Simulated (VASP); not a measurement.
The cell holds one Cs (bcc) (111) slab, with vacuum along c, ions free to move until forces fall under 0.03 eV/Å, no reconstruction beyond this cell, dipole correction on.

Input:

```xyz
8
Lattice="8.6968 0.0000 0.0000 -4.3484 7.5317 0.0000 0.0000 0.0000 29.3237" Properties=species:S:1:pos:R:3 pbc="T T T"
Cs     4.3484     2.5106     8.4486
Cs     0.0000     5.0211    10.2238
Cs     0.0000     0.0000    11.9990
Cs     4.3484     2.5106    13.7743
Cs     0.0000     5.0211    15.5495
Cs     0.0000     0.0000    17.3247
Cs     4.3484     2.5106    19.0999
Cs     0.0000     5.0211    20.8752
```

These are PBE GGA, VASP's PBE PAW potentials (set 64) (plane waves; VASP 6.6.1) values and carry that method's errors. Run with 400 eV cut-off, 4×4×1 Γ-centred mesh, first-order Methfessel-Paxton smearing of 0.10 eV, potentials Cs_sv.

Slab and bulk use different k-meshes, so the surface energy is good to a few per cent at best. Unless said otherwise, spin-orbit coupling is left out, though it shifts the bands of the heavy elements here.

The surface energy is 0.08 J/m² and the work function comes out as 1.95 eV. The band gap (on the k-mesh) is none (metal, semimetal or under 0.01 eV).

The cell is a thin slab with vacuum, built from Cs (bcc): (111) face.
